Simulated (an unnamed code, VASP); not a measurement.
# Sn45H28 (Sn wire along [100], 45 atoms a period, H-terminated) in two plane-wave programs

One calculation is typed for both programs; each brings its own data sets. How far apart do they land? The cell is taken from a series of runs on this material, whose earlier steps may have relaxed, scaled, displaced or heated it; both programs get it as it stands.

Calculated with the unnamed code; plane waves, with VASP 6.6.1 beside it; PBE.

## Step 1: The starting structure

The cell holds 73 atoms: 45 Sn and 28 H. Cell: a = 25.446 Å, b = 25.446 Å, c = 6.644 Å, α = 90.0°, β = 90.0°, γ = 90.0°. Vacuum lies along a and b. The structure's axis is c.

## Step 2: VASP: single point, PBE

A single point takes one fixed geometry, so differences don't come from the geometry; what else differs is listed under the comparison.

Lines of VASP's logs that name or quote its potential files are left out.

Input file INCAR:

```
SYSTEM = Sn45H28
PREC = Accurate
ENCUT = 400
EDIFF = 1E-06
NELM = 120
ISMEAR = -1
SIGMA = 0.05
LREAL = Auto
ALGO = Normal
GGA = PE
NBANDS = 384
LORBIT = 11
LWAVE = .FALSE.
LCHARG = .FALSE.
ISIF = 2
LASPH = .TRUE.
GGA_COMPAT = .FALSE.
EFERMI = MIDGAP
KPAR = 4
```

Input file POSCAR:

```
Sn45H28
1.0
   25.4460000000      0.0000000000      0.0000000000
    0.0000000000     25.4460000000      0.0000000000
    0.0000000000      0.0000000000      6.6444898309
Sn H
45 28
Direct
    0.2395056230      0.5000000000      0.0000000000
    0.3695204240      0.3695204240      0.9982492790
    0.3695204240      0.6304795760      0.0017507210
    0.5000000000      0.2395056230      0.0000000000
    0.5000000000      0.5000000000      0.0000000000
    0.5000000000      0.7604943770      0.0000000000
    0.6304795760      0.3695204240      0.0017507210
    0.6304795760      0.6304795760      0.9982492790
    0.7604943770      0.5000000000      0.0000000000
    0.1761602600      0.4311452930      0.2343660160
    0.3060413990      0.3060413990      0.2565088640
    0.3045402600      0.5645491940      0.2504417190
    0.4311452930      0.1761602600      0.2343660160
    0.4346783190      0.4346783190      0.2485487430
    0.4354508060      0.6954597400      0.2504417190
    0.5645491940      0.3045402600      0.2504417190
    0.5653216810      0.5653216810      0.2485487430
    0.5688547070      0.8238397400      0.2343660160
    0.6954597400      0.4354508060      0.2504417190
    0.6939586010      0.6939586010      0.2565088640
    0.8238397400      0.5688547070      0.2343660160
    0.2405159140      0.3712153870      0.4964813030
    0.2405159140      0.6287846130      0.5035186970
    0.3712153870      0.2405159140      0.4964813030
    0.3700131650      0.5000000000      0.5000000000
    0.3712153870      0.7594840860      0.5035186970
    0.5000000000      0.3700131650      0.5000000000
    0.5000000000      0.6299868350      0.5000000000
    0.6287846130      0.2405159140      0.5035186970
    0.6299868350      0.5000000000      0.5000000000
    0.6287846130      0.7594840860      0.4964813030
    0.7594840860      0.3712153870      0.5035186970
    0.7594840860      0.6287846130      0.4964813030
    0.1761602600      0.5688547070      0.7656339840
    0.3045402600      0.4354508060      0.7495582810
    0.3060413990      0.6939586010      0.7434911360
    0.4354508060      0.3045402600      0.7495582810
    0.4346783190      0.5653216810      0.7514512570
    0.4311452930      0.8238397400      0.7656339840
    0.5688547070      0.1761602600      0.7656339840
    0.5653216810      0.4346783190      0.7514512570
    0.5645491940      0.6954597400      0.7495582810
    0.6939586010      0.3060413990      0.7434911360
    0.6954597400      0.5645491940      0.7495582810
    0.8238397400      0.4311452930      0.7656339840
    0.1432229590      0.3888358570      0.0724457360
    0.2663387860      0.2663387860      0.1061055930
    0.3888358570      0.1432229590      0.0724457360
    0.6111641430      0.8567770410      0.0724457360
    0.7336612140      0.7336612140      0.1061055930
    0.8567770410      0.6111641430      0.0724457360
    0.2011759130      0.6687021380      0.3528943530
    0.3312978620      0.7988240870      0.3528943530
    0.6687021380      0.2011759130      0.3528943530
    0.7988240870      0.3312978620      0.3528943530
    0.1288505460      0.4661758740      0.3662194250
    0.4661758740      0.1288505460      0.3662194250
    0.5338241260      0.8711494540      0.3662194250
    0.8711494540      0.5338241260      0.3662194250
    0.1288505460      0.5338241260      0.6337805750
    0.4661758740      0.8711494540      0.6337805750
    0.5338241260      0.1288505460      0.6337805750
    0.8711494540      0.4661758740      0.6337805750
    0.2011759130      0.3312978620      0.6471056470
    0.3312978620      0.2011759130      0.6471056470
    0.6687021380      0.7988240870      0.6471056470
    0.7988240870      0.6687021380      0.6471056470
    0.1432229590      0.6111641430      0.9275542640
    0.2663387860      0.7336612140      0.8938944070
    0.3888358570      0.8567770410      0.9275542640
    0.6111641430      0.1432229590      0.9275542640
    0.7336612140      0.2663387860      0.8938944070
    0.8567770410      0.3888358570      0.9275542640
```

Input file KPOINTS:

```
Automatic mesh
0
Gamma
1 1 13
0 0 0
```

Potentials, in the order of the species: Sn_d and H (PBE family, release 64).

Launch:

```console
$ mpirun -np 8 vasp_std
```

Numbers of over 12 decimals in the logs are rounded to 6 here.

Log:

```text
[banner, memory and clock lines left out]
running    8 mpi-ranks, on    1 nodes
[...]
|                                                                             |
|           W    W    AA    RRRRR   N    N  II  N    N   GGGG   !!!           |
|           W    W   A  A   R    R  NN   N  II  NN   N  G    G  !!!           |
|           W    W  A    A  R    R  N N  N  II  N N  N  G       !!!           |
|           W WW W  AAAAAA  RRRRR   N  N N  II  N  N N  G  GGG   !            |
|           WW  WW  A    A  R   R   N   NN  II  N   NN  G    G                |
|           W    W  A    A  R    R  N    N  II  N    N   GGGG   !!!           |
|                                                                             |
|     For optimal performance we recommend to set                             |
|       NCORE = 2 up to number-of-cores-per-socket                            |
|     NCORE specifies how many cores store one orbital (NPAR=cpu/NCORE).      |
|     This setting can greatly improve the performance of VASP for DFT.       |
|     The default, NCORE=1 might be grossly inefficient on modern             |
|     multi-core architectures or massively parallel machines. Do your        |
|     Unfortunately you need to use the default for GW and RPA                |
|     calculations (for HF NCORE is supported but not extensively tested      |
|     yet).                                                                   |
|                                                                             |

 LDA part: xc-table for (Slater+PW92), standard interpolation
 POSCAR, INCAR and KPOINTS ok, starting setup
[...]
entering main loop
       N       E                     dE             d eps       ncg     rms          rms(c)
DAV:   1     0.573480281653E+04    0.57348E+04   -0.28026E+05  6160   0.145E+03
DAV:   2     0.479827633089E+03   -0.52550E+04   -0.51270E+04  5920   0.388E+02
DAV:   3    -0.220203791436E+03   -0.70003E+03   -0.69288E+03  5864   0.179E+02
DAV:   4    -0.262732460596E+03   -0.42529E+02   -0.42206E+02  6080   0.486E+01
[...]
DAV:  26    -0.255612232582E+03   -0.13431E-05   -0.24900E-08  3336   0.577E-04    0.157E-04
DAV:  27    -0.255612233864E+03   -0.12823E-05   -0.26782E-08  3424   0.569E-04    0.119E-04
DAV:  28    -0.255612234174E+03   -0.30980E-06   -0.67285E-09  3248   0.376E-04
   1 F= -.25561223E+03 E0= -.25561222E+03  d E =-.217633E-04
```

From OUTCAR (step 2):

```text
  FREE ENERGIE OF THE ION-ELECTRON SYSTEM (eV)
  ---------------------------------------------------
  free  energy   TOTEN  =      -255.6122341738 eV

  energy  without entropy=     -255.6122124105  energy(sigma->0) =     -255.61222329

[... 1 further part left out ...]
```

## Step 3: unnamed code: single point, PBE

The unnamed code runs on its PAW soft_1 files.

The same cell, functional, mesh and smearing now go to the unnamed code, which takes its cutoff from its data sets.

Input file input.yaml:

```yaml
crystal:
  lattice:
    - [25.446, 0.0, 0.0]
    - [0.0, 25.446, 0.0]
    - [0.0, 0.0, 6.6444898309]
  atoms:
    - { symbol: Sn, position: [0.239505623, 0.5, 0.0] }
    - { symbol: Sn, position: [0.369520424, 0.369520424, 0.998249279] }
    - { symbol: Sn, position: [0.369520424, 0.630479576, 0.001750721] }
    - { symbol: Sn, position: [0.5, 0.239505623, 0.0] }
    - { symbol: Sn, position: [0.5, 0.5, 0.0] }
    - { symbol: Sn, position: [0.5, 0.760494377, 0.0] }
    - { symbol: Sn, position: [0.630479576, 0.369520424, 0.001750721] }
    - { symbol: Sn, position: [0.630479576, 0.630479576, 0.998249279] }
    - { symbol: Sn, position: [0.760494377, 0.5, 0.0] }
    - { symbol: H, position: [0.143222959, 0.388835857, 0.072445736] }
    - { symbol: H, position: [0.266338786, 0.266338786, 0.106105593] }
    - { symbol: H, position: [0.388835857, 0.143222959, 0.072445736] }
    - { symbol: H, position: [0.611164143, 0.856777041, 0.072445736] }
    - { symbol: H, position: [0.733661214, 0.733661214, 0.106105593] }
    - { symbol: H, position: [0.856777041, 0.611164143, 0.072445736] }
    - { symbol: Sn, position: [0.17616026, 0.431145293, 0.234366016] }
    - { symbol: Sn, position: [0.306041399, 0.306041399, 0.256508864] }
    - { symbol: Sn, position: [0.30454026, 0.564549194, 0.250441719] }
    - { symbol: Sn, position: [0.431145293, 0.17616026, 0.234366016] }
    - { symbol: Sn, position: [0.434678319, 0.434678319, 0.248548743] }
    - { symbol: Sn, position: [0.435450806, 0.69545974, 0.250441719] }
    - { symbol: Sn, position: [0.564549194, 0.30454026, 0.250441719] }
    - { symbol: Sn, position: [0.565321681, 0.565321681, 0.248548743] }
    - { symbol: Sn, position: [0.568854707, 0.82383974, 0.234366016] }
    - { symbol: Sn, position: [0.69545974, 0.435450806, 0.250441719] }
    - { symbol: Sn, position: [0.693958601, 0.693958601, 0.256508864] }
    - { symbol: Sn, position: [0.82383974, 0.568854707, 0.234366016] }
    - { symbol: H, position: [0.201175913, 0.668702138, 0.352894353] }
    - { symbol: H, position: [0.331297862, 0.798824087, 0.352894353] }
    - { symbol: H, position: [0.668702138, 0.201175913, 0.352894353] }
    - { symbol: H, position: [0.798824087, 0.331297862, 0.352894353] }
    - { symbol: H, position: [0.128850546, 0.466175874, 0.366219425] }
    - { symbol: H, position: [0.466175874, 0.128850546, 0.366219425] }
    - { symbol: H, position: [0.533824126, 0.871149454, 0.366219425] }
    - { symbol: H, position: [0.871149454, 0.533824126, 0.366219425] }
    - { symbol: Sn, position: [0.240515914, 0.371215387, 0.496481303] }
    - { symbol: Sn, position: [0.240515914, 0.628784613, 0.503518697] }
    - { symbol: Sn, position: [0.371215387, 0.240515914, 0.496481303] }
    - { symbol: Sn, position: [0.370013165, 0.5, 0.5] }
    - { symbol: Sn, position: [0.371215387, 0.759484086, 0.503518697] }
    - { symbol: Sn, position: [0.5, 0.370013165, 0.5] }
    - { symbol: Sn, position: [0.5, 0.629986835, 0.5] }
    - { symbol: Sn, position: [0.628784613, 0.240515914, 0.503518697] }
    - { symbol: Sn, position: [0.629986835, 0.5, 0.5] }
    - { symbol: Sn, position: [0.628784613, 0.759484086, 0.496481303] }
    - { symbol: Sn, position: [0.759484086, 0.371215387, 0.503518697] }
    - { symbol: Sn, position: [0.759484086, 0.628784613, 0.496481303] }
    - { symbol: H, position: [0.128850546, 0.533824126, 0.633780575] }
    - { symbol: H, position: [0.466175874, 0.871149454, 0.633780575] }
    - { symbol: H, position: [0.533824126, 0.128850546, 0.633780575] }
    - { symbol: H, position: [0.871149454, 0.466175874, 0.633780575] }
    - { symbol: H, position: [0.201175913, 0.331297862, 0.647105647] }
    - { symbol: H, position: [0.331297862, 0.201175913, 0.647105647] }
    - { symbol: H, position: [0.668702138, 0.798824087, 0.647105647] }
    - { symbol: H, position: [0.798824087, 0.668702138, 0.647105647] }
    - { symbol: Sn, position: [0.17616026, 0.568854707, 0.765633984] }
    - { symbol: Sn, position: [0.30454026, 0.435450806, 0.749558281] }
    - { symbol: Sn, position: [0.306041399, 0.693958601, 0.743491136] }
    - { symbol: Sn, position: [0.435450806, 0.30454026, 0.749558281] }
    - { symbol: Sn, position: [0.434678319, 0.565321681, 0.751451257] }
    - { symbol: Sn, position: [0.431145293, 0.82383974, 0.765633984] }
    - { symbol: Sn, position: [0.568854707, 0.17616026, 0.765633984] }
    - { symbol: Sn, position: [0.565321681, 0.434678319, 0.751451257] }
    - { symbol: Sn, position: [0.564549194, 0.69545974, 0.749558281] }
    - { symbol: Sn, position: [0.693958601, 0.306041399, 0.743491136] }
    - { symbol: Sn, position: [0.69545974, 0.564549194, 0.749558281] }
    - { symbol: Sn, position: [0.82383974, 0.431145293, 0.765633984] }
    - { symbol: H, position: [0.143222959, 0.611164143, 0.927554264] }
    - { symbol: H, position: [0.266338786, 0.733661214, 0.893894407] }
    - { symbol: H, position: [0.388835857, 0.856777041, 0.927554264] }
    - { symbol: H, position: [0.611164143, 0.143222959, 0.927554264] }
    - { symbol: H, position: [0.733661214, 0.266338786, 0.893894407] }
    - { symbol: H, position: [0.856777041, 0.388835857, 0.927554264] }
kpoints:
  mp_grid: { grid: [1, 1, 13] }
  band_path: { path: ["Γ", Z], npoints: 90 }
scf:
  occupations: { method: fermi_dirac, width: 0.05 }
hamiltonian:
  xc: pbe
  pseudopotentials: { kind: paw, paw: { folder: soft_1 } }
output:
  dos: { e_range: [-5, 4] }
  write_potential: true
  write_density: true
  volumetric_format: npy
```

Launch:

```console
$ dft run input.yaml --threads 16 --pin off --max-ram 61440MiB --backend cuda --events-out ev --progress --plain --runs-dir out --max-vram 78GiB
```

Log:

```text
Engine: dft, aarch64-unknown-linux-gnu
Pseudopotentials: kind: paw
Pseudopotential: Sn, paw, valence charge 14, recommended cutoff 420 eV (normal), soft_1/Sn.paw
Pseudopotential: H, paw, valence charge 1, recommended cutoff 420 eV (normal), soft_1/H.paw
Functional definition: PBE
  parameter kappa = 0.804
  parameter beta = 0.066725
  exchange = pbe_x(kappa = kappa, mu = beta*pi^2/3)
  correlation = pbe_c(beta = beta)
[...]
Crystal: 73 atoms, lattice volume = 4302.300 Å³
Basis set: ecut = 420 eV, 83927 PW (Γ)
Bands: 402, of which v1, the nominal top of the filled ones, is band 329 counted from 1 (328 counted from 0)
Symmetry: 8 space group operations
Space group: P-42m (ITA 111), of the structure as read, at distance tolerance 1.6e-4 Å
k-points: 7 of 13
Non-local potential: Sn, projectors of the file, l = 0: 2, l = 1: 2, l = 2: 2, l = 3: 1
Non-local potential: H, projectors of the file, l = 0: 2, l = 1: 1
PAW form: soft (Blöchl's): semilocal exchange-correlation on the pseudo side does not see the compensation charge
PAW one-centre angular grid: Sn, 590 points (default); XC on 64 Gauss nodes
PAW one-centre angular grid: H, 110 points (default); XC on 64 Gauss nodes
Initial density: superposition of atomic densities (neutral atoms: chi_scale 0, normalization atom)
Initial wavefunctions: pseudopotential atomic-orbital guess
[...]
Functional: x = pbe(κ = 0.804, μ = 0.219515), c = pbe(β = 0.066725)
SCF iter   1: F=—  HF=-271533.411801 eV  |F-HF|=—  |Δ(HF+E_count)|=         —  Δρ=2.62e-2  dr2=3.15e1  ethr=3.10e-3  ⟨swp⟩=6.4  Hψ=12393  notcnv=0  defer=141
preconditioner: auto → Resta (q_TF=auto, 1.995 Å⁻¹)  ε∞=1.6  [insulator: Δε(μ)=0.738 eV  Ē_g=18.804 eV  σ=0.050 eV  W_gap=1.00  n_scr=576 (ndim 8)  ℏωp=14.5 eV  f_vac=0.516  D(μ)=0.01/eV (n_scr^D=0)  ε∞_Penn≈1.6  vacuum switching on, ρ_ref=2.6e-2 e/Å³]
SCF iter   2: F=—  HF=-271527.190631 eV  |F-HF|=—  |Δ(HF+E_count)|=    6.22e0  Δρ=9.81e-3  dr2=1.30e1  ethr=3.10e-3  ⟨swp⟩=2.9  Hψ=3852  notcnv=0  defer=429
SCF iter   3: F=—  HF=-271529.204888 eV  |F-HF|=—  |Δ(HF+E_count)|=    2.01e0  Δρ=7.49e-3  dr2=3.76e1  ethr=1.98e-3  ⟨swp⟩=3.7  Hψ=3796  notcnv=0  defer=388  recentre
SCF iter   4: F=—  HF=-271525.317572 eV  |F-HF|=—  |Δ(HF+E_count)|=    3.89e0  Δρ=2.56e-3  dr2=1.33e0  ethr=1.98e-3  ⟨swp⟩=3.1  Hψ=3546  notcnv=0  defer=401
SCF iter   5: F=—  HF=-271525.203467 eV  |F-HF|=—  |Δ(HF+E_count)|=   1.14e-1  Δρ=1.22e-3  dr2=6.10e-2  ethr=2.02e-4  ⟨swp⟩=3.4  Hψ=3501  notcnv=0  defer=395
SCF iter   6: F=—  HF=-271525.217685 eV  |F-HF|=—  |Δ(HF+E_count)|=   1.42e-2  Δρ=4.40e-4  dr2=6.78e-3  ethr=9.28e-6  ⟨swp⟩=2.0  Hψ=3143  notcnv=0  defer=395
[...]
SCF iter  11: F=—  HF=-271525.220707 eV  |F-HF|=—  |Δ(HF+E_count)|=   7.46e-7  Δρ=1.72e-6  dr2=3.54e-7  ethr=2.95e-10  ⟨swp⟩=3.0  Hψ=5441  notcnv=0  defer=395
SCF iter  12: F=—  HF=-271525.220707 eV  |F-HF|=—  |Δ(HF+E_count)|=   5.00e-8  Δρ=8.59e-7  dr2=1.62e-7  ethr=1.52e-11  ⟨swp⟩=16.3  Hψ=13170  notcnv=0
SCF iter  13: F=-271525.220707 eV  HF=-271525.220707 eV  |F-HF|=9.78e-9  |Δ(HF+E_count)|=    0.00e0  Δρ=4.25e-7  dr2=1.87e-8  ethr=1.52e-11  ⟨swp⟩=2.0  Hψ=5145  notcnv=0
SCF 1 converged in 13 iterations: F = -271525.220707 eV  dr2 = 1.87e-8
  greatest PAW one-centre occupation: 0.991 electrons in one spin orbital (limit 2), on the Sn atom at site 66 (counted from 0), in its partial waves of l = 2
[...]
NSCF: frozen V_eff on 91 k-points
[...]
SCF converged after 13 iterations
[...]
k-point 6: bands = ["-21.5713", "-21.5709", "-21.5709", "-21.5692", "-21.5585", "-21.5585", "-21.5581", "-21.5572", "-21.5558", "-21.5552", "-21.5544", "-21.5544", "-21.5490", "-21.5490", "-21.5466", "-21.5461", "-21.5410", "-21.5410", "-21.5381", "-21.5364", "-21.5347", "-21.5320", "-21.5320", "-21.5294", "-21.5286", "-21.5286", "-21.5260", "-21.5232", "-21.5180", "-21.5180", "-21.5163", "-21.5057", "-21.5003", "- [...]
```

Elapsed: 49 s, on 1 × NVIDIA GB200 (shared by up to 2 runs) with 16 threads of Arm Neoverse V2, shared host; peak memory 5.6 GiB.

## Step 4: Side by side

Known differences besides the potentials themselves: the cutoff is 420 eV in the unnamed code and 400 eV in VASP (PREC = Accurate, projectors in real space). Total energies have different zeros and are not compared.

Both answers:

| quantity | unnamed code | VASP | difference |
| --- | --- | --- | --- |
| gap on the k mesh (eV) | 0.973 | 0.973 | -0.001 |

A gap on the mesh is an upper bound, since the band edges may lie between its points.

## Step 5: What came out

- difference in gap on the k mesh (single point, PBE): -6.4e-4 eV

The difference in gap on the k mesh is -6.4e-4 eV (single point, PBE), within the 0.08 eV picked in this series as the mark of a large difference. Such differences can come from data sets, numerical settings and the points named under the comparisons, not from the functional's error against experiment.

[Lines on the potential files, build, host, timing and source positions are cut from VASP's logs without a mark.]

[Logs are printed without paths, hosts, clocks, repeated set-up lines and the standing remarks that a program may print on its own settings, such as how far it seeks lower states.]

[Hosts, paths, dates, database ids (printed as entryN), source tags and the programs' standing remarks are cut or masked in the printed files.]

[VASP runs that did not converge can be left out without a line of their own.]
